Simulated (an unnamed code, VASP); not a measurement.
# InGaAsP (InP/GaAs(110) interface) in two plane-wave programs, part 2 of 2

Aim: how closely do two programs agree when they are given the same cell, functional and k mesh? Of the first pair: The structure shown is the start of the unnamed-code relaxation below; VASP solves that cell, so the two are compared at the walk's first step.

VASP 6.6.1 and the unnamed code.

So far. Step 3 (VASP: single point, PBE, start cell, pair 1): The run ends at a pressure of -0.25 GPa, with forces up to 1.0 eV/Å.

## (6) VASP: single point, PBE, cell relaxed in part, pair 2

Level of this step: PBE; plane waves and PAW (In_d, P, Ga_d, As) (VASP).

The same cell, functional, mesh and smearing now go to VASP, with its own data sets.

The input, INCAR:

```
SYSTEM = InGaAsP
PREC = Accurate
ENCUT = 500
EDIFF = 1E-06
NELM = 120
ISMEAR = -1
SIGMA = 0.01
LREAL = Auto
ALGO = Normal
GGA = PE
NBANDS = 168
LORBIT = 11
LWAVE = .FALSE.
LCHARG = .FALSE.
ISIF = 2
LASPH = .TRUE.
GGA_COMPAT = .FALSE.
EFERMI = MIDGAP
KPAR = 4
```

The input, POSCAR:

```
InGaAsP
1.0
    4.1500096988      0.0000000000      0.0000000000
    0.0000000000      5.8690000000      0.0000000000
    0.0000000000      0.0000000000     33.0979988984
In P Ga As
8 8 8 8
Direct
    0.0000000000      0.9900927188      0.9999220571
    0.5000000000      0.4867869270      0.0634721775
    0.0000000000      0.9863359565      0.1288499153
    0.5000000000      0.4863914032      0.1924563023
    0.0000000000      0.9863914032      0.2574638415
    0.5000000000      0.4863359565      0.3210702285
    0.0000000000      0.9867869270      0.3864479663
    0.5000000000      0.4900927188      0.4499980867
    0.5000000000      0.7319744501      0.9986472563
    0.0000000000      0.2318817793      0.0646027246
    0.5000000000      0.7317676375      0.1280569071
    0.0000000000      0.2319760891      0.1930936862
    0.5000000000      0.7319760891      0.2568264576
    0.0000000000      0.2317676375      0.3218632367
    0.5000000000      0.7318817793      0.3853174192
    0.0000000000      0.2319744501      0.4512728875
    0.0000000000      0.0110940820      0.5119660204
    0.5000000000      0.5133554762      0.5736298707
    0.0000000000      0.0136489889      0.6334276598
    0.5000000000      0.5136440468      0.6948750783
    0.0000000000      0.0136440468      0.7550450655
    0.5000000000      0.5136489889      0.8164924840
    0.0000000000      0.0133554762      0.8762902731
    0.5000000000      0.5110940820      0.9379541234
    0.5000000000      0.7691132888      0.5135722755
    0.0000000000      0.2675559160      0.5725401991
    0.5000000000      0.7672472630      0.6341666199
    0.0000000000      0.2671339769      0.6942877726
    0.5000000000      0.7671339769      0.7556323712
    0.0000000000      0.2672472630      0.8157535239
    0.5000000000      0.7675559160      0.8773799447
    0.0000000000      0.2691132888      0.9363478683
```

The input, KPOINTS:

```
Automatic mesh
0
Gamma
8 6 1
0 0 0
```

The projector-augmented-wave data sets are In_d, P, Ga_d and As (PBE family, release 64).

Run with:

```bash
> mpirun -np 4 vasp_std
```

The log of the run:

```text
[... set-up lines as in an earlier step ...]
 entering main loop
       N       E                     dE             d eps       ncg     rms          rms(c)
DAV:   1     0.349595715997E+04    0.34960E+04   -0.11527E+05  6744   0.212E+03
DAV:   2     0.709467830733E+03   -0.27865E+04   -0.27133E+04  6736   0.627E+02
DAV:   3    -0.311769476601E+02   -0.74064E+03   -0.69740E+03  7848   0.261E+02
DAV:   4    -0.130740854785E+03   -0.99564E+02   -0.96470E+02  8368   0.853E+01
[...]
DAV:  15    -0.133342234486E+03   -0.61642E-05   -0.63239E-05  8080   0.412E-02    0.111E-02
DAV:  16    -0.133342236153E+03   -0.16667E-05   -0.11162E-05  5728   0.287E-02    0.481E-03
DAV:  17    -0.133342237145E+03   -0.99178E-06   -0.61560E-06  6144   0.157E-02
   1 F= -.13334224E+03 E0= -.13334224E+03  d E =-.389307E-06
```

Parts of OUTCAR (step 6):

```text
  Total       -1.6957736     -1.7223195      0.2590359      0.0000000      0.0000000      0.0000000
  in kB       -3.3702607     -3.4230192      0.5148202      0.0000000      0.0000000      0.0000000
  external PRESSURE =      -2.0928199 kB  Pullay stress =       0.0000000 kB

 POSITION                                       TOTAL-FORCE (eV/Angst)
 -----------------------------------------------------------------------------------
      0.00000      5.81085     33.09542         0.000000      0.001267      0.006935
      2.07500      2.85695      2.10080         0.000000      0.001556      0.000215
      0.00000      5.78881      4.26467         0.000000      0.003987      0.001185
      2.07500      2.85463      6.36992         0.000000      0.002391      0.000019
      0.00000      5.78913      8.52154         0.000000      0.002391     -0.000019
      2.07500      2.85431     10.62678         0.000000      0.003987     -0.001185
      0.00000      5.79145     12.79065         0.000000      0.001556     -0.000215
      2.07500      2.87635     14.89404         0.000000      0.001267     -0.006935
      2.07500      4.29596     33.05323         0.000000      0.000336      0.002258
      0.00000      1.36091      2.13822         0.000000     -0.000506     -0.002625
      2.07500      4.29474      4.23843         0.000000     -0.001264     -0.000190
      0.00000      1.36147      6.39101         0.000000      0.000801      0.000451
      2.07500      4.29597      8.50044         0.000000      0.000801     -0.000451
      0.00000      1.36024     10.65303         0.000000     -0.001264      0.000190
[...]
-----------------------------------------------------------------------------------
    total drift:                                0.000000      0.006312      0.000047

  FREE ENERGIE OF THE ION-ELECTRON SYSTEM (eV)
  ---------------------------------------------------
  free  energy   TOTEN  =      -133.3422371449 eV

  energy  without entropy=     -133.3422367556  energy(sigma->0) =     -133.34223695

[... 1 part as in an earlier step ...]

[... 2 further parts left out ...]
[key lines of the parts left out:]
E-fermi :   4.1949
```

The run ends at a pressure of -0.21 GPa, with forces up to 0.012 eV/Å.

## (7) Comparison

What differs besides the data sets and the points named for the pairs above, as far as they apply: the data sets hold 368 valence electrons in the unnamed code (on its default PAW (the set named soft_2) files) and 288 in VASP; the cutoff is 420 eV in the unnamed code and 500 eV in VASP (PREC = Accurate, projectors in real space). Total energies have different zeros and are not compared.

Both answers:

| quantity | unnamed code | VASP | difference |
| --- | --- | --- | --- |
| pressure (GPa) | -0.26 | -0.21 | -0.05 |
| gap on the k mesh (eV) | 0.210 | 0.209 | +0.001 |

The largest component of a force difference here is 10 meV/Å. A gap on the mesh is an upper bound, since the band edges may lie between its points.

## (8) Summary of results

| Quantity | Value |
| --- | --- |
| r.m.s. force difference (single point, PBE, start cell, pair 1) | 1.4 % of the r.m.s. force |
| difference in gap on the k mesh (single point, PBE, cell relaxed in part, pair 2) | 7.2e-4 eV |

The r.m.s. force difference is 1.4 % of the r.m.s. force (single point, PBE, start cell, pair 1), within the 3 % picked in this series as the mark of a large difference. The data sets hold unlike numbers of valence electrons (368 in the unnamed code and 288 in VASP), so part of the differences may come from the potentials. How closely two codes agree says nothing of how well the functional describes the real material.

[Lines on the potential files, build, host, timing and source positions are cut from VASP's logs without a mark.]

[Logs are printed without paths, hosts, clocks, repeated set-up lines and the standing remarks that a program may print on its own settings, such as how far it seeks lower states.]

[Hosts, paths, dates, database ids (printed as entryN), source tags and the programs' standing remarks are cut or masked in the printed files.]

[VASP runs that did not converge can be left out without a line of their own.]
